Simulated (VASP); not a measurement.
Calculation: PBE GGA, VASP's PBE PAW potentials (set 64) (plane waves; VASP).

The input files of a VASP run:

POSCAR:
```
GaSb
1
    0.0000000000     3.1110000000     3.1110000000
    3.1110000000     0.0000000000     3.1110000000
    3.1110000000     3.1110000000     0.0000000000
Ga Sb
1 1
Direct
  0.0000000000   0.0000000000   0.0000000000
  0.2500000000   0.2500000000   0.2500000000
```

**INCAR**
```
ISIF=2   # forces and stress, cell fixed
LCHARG=.FALSE.
ISMEAR=0   # Gaussian
SYSTEM=GaSb
ENCUT=400   # plane-wave cut-off (eV)
LREAL=.FALSE.
ALGO=Normal
LMAXMIX=4
LWAVE=.FALSE.
GGA=PE   # PBE
SIGMA=0.1
PREC=Accurate
LASPH=.TRUE.   # aspherical one-centre terms
EDIFF=1E-6   # SCF stop (eV)
NELM=100
```

### KPOINTS
```
Automatic mesh
0
Gamma
7 7 7
0 0 0
```

POTCAR, in this order: Ga_d Sb (PBE.64 set). Program: vasp_std.

Output of the run:

**OSZICAR**
```
       N       E                     dE             d eps       ncg     rms          rms(c)
DAV:   1     0.701395653243E+02    0.70140E+02   -0.77105E+03   528   0.143E+03
DAV:   2    -0.263272212281E+01   -0.72772E+02   -0.71054E+02   580   0.276E+02
DAV:   3    -0.732829609971E+01   -0.46956E+01   -0.46788E+01   675   0.669E+01
DAV:   4    -0.740430817892E+01   -0.76012E-01   -0.75986E-01   594   0.940E+00
DAV:   5    -0.740676014067E+01   -0.24520E-02   -0.24519E-02   699   0.138E+00    0.299E+00
DAV:   6    -0.736740567998E+01    0.39354E-01   -0.72398E-02   721   0.461E+00    0.180E+00
DAV:   7    -0.735699029875E+01    0.10415E-01   -0.39710E-02   595   0.182E+00    0.342E-01
DAV:   8    -0.735794662288E+01   -0.95632E-03   -0.47617E-03   656   0.935E-01    0.694E-02
DAV:   9    -0.735843765904E+01   -0.49104E-03   -0.70723E-04   575   0.242E-01    0.334E-02
DAV:  10    -0.735849553015E+01   -0.57871E-04   -0.65101E-05   630   0.534E-02    0.988E-03
DAV:  11    -0.735851400340E+01   -0.18473E-04   -0.30567E-05   545   0.460E-02    0.399E-03
DAV:  12    -0.735851516872E+01   -0.11653E-05   -0.16848E-06   603   0.983E-03    0.104E-03
DAV:  13    -0.735851495385E+01    0.21486E-06   -0.71095E-08   285   0.267E-03
   1 F= -.73585150E+01 E0= -.73582900E+01  d E =-.449954E-03
```

File OUTCAR:
```
------------------------ aborting loop because EDIFF is reached ----------------------------------------
  FORCE on cell =-STRESS in cart. coord.  units (eV):
  Direction    XX          YY          ZZ          XY          YZ          ZX
  --------------------------------------------------------------------------------------
  Total       -0.0815098     -0.0815098     -0.0815098      0.0000000      0.0000000     -0.0000000
  in kB       -2.1686545     -2.1686545     -2.1686545      0.0000000      0.0000000     -0.0000000
  external PRESSURE =      -2.1686545 kB  Pullay stress =       0.0000000 kB
  volume of cell :       60.22
      direct lattice vectors                 reciprocal lattice vectors
     0.000000000  3.111000000  3.111000000    -0.160720026  0.160720026  0.160720026
     3.111000000  0.000000000  3.111000000     0.160720026 -0.160720026  0.160720026
     3.111000000  3.111000000  0.000000000     0.160720026  0.160720026 -0.160720026
  FREE ENERGIE OF THE ION-ELECTRON SYSTEM (eV)
  ---------------------------------------------------
  free  energy   TOTEN  =        -7.3585149539 eV

  energy  without entropy=       -7.3580650003  energy(sigma->0) =       -7.35828998
```
(Selected blocks of OUTCAR.)

OUTCAR:
```
 val. band max:        4.3706473166   @ k =   0.0000   0.0000   0.0000

 cond. band min:       4.7068900767   @ k =   0.4286   0.0000   0.0000


 Fermi energy:         4.4011033881

 k-point     1 :       0.0000    0.0000    0.0000
  band No.  band energies     occupation
      1     -10.5731      2.00000
      2     -10.5731      2.00000
      3     -10.5731      2.00000
      4     -10.5307      2.00000
      5     -10.5307      2.00000
      6      -6.7657      2.00000
      7       4.0534      2.00000
      8       4.3706      1.33332
      9       4.3706      1.33332
     10       4.3706      1.33332
     11       7.1570      0.00000
     12       7.1570      0.00000
     13       7.1570      0.00000

 k-point     2 :       0.1429    0.0000    0.0000
  band No.  band energies     occupation
      1     -10.5774      2.00000
      2     -10.5713      2.00000
      3     -10.5713      2.00000
      4     -10.5311      2.00000
      5     -10.5311      2.00000
      6      -6.5705      2.00000
      7       2.0322      2.00000
      8       4.0806      1.99999
      9       4.0806      1.99999
     10       5.2388      0.00000
     11       7.5583      0.00000
     12       7.5583      0.00000
     13       7.8978      0.00000

 k-point     3 :       0.2857    0.0000    0.0000
  band No.  band energies     occupation
      1     -10.5868      2.00000
      2     -10.5673      2.00000
      3     -10.5673      2.00000
      4     -10.5312      2.00000
      5     -10.5312      2.00000
      6      -6.0301      2.00000
      7      -0.0650      2.00000
      8       3.6139      2.00000
      9       3.6139      2.00000
     10       4.9657      0.00000
     11       8.0585      0.00000
     12       8.0585      0.00000
     13       9.8997      0.00000

 k-point     4 :       0.4286    0.0000    0.0000
  band No.  band energies     occupation
      1     -10.5944      2.00000
      2     -10.5646      2.00000
      3     -10.5646      2.00000
...
```

Unless said otherwise, spin-orbit coupling is left out, though it shifts the bands of the heavy elements here.

The compound is GaSb in the zinc blende structure. The cell was not relaxed at this level. PBE closes the gap here, though real GaSb is a semiconductor: the threefold level at Γ (4.3706 eV) is only partly filled, with the s-like conduction level below it at 4.0534 eV. The printed "val. band max" and "cond. band min" therefore don't enclose a gap. The run is one of a series of settings (SIGMA = 0.1 against the base run), some of them coarse on purpose.
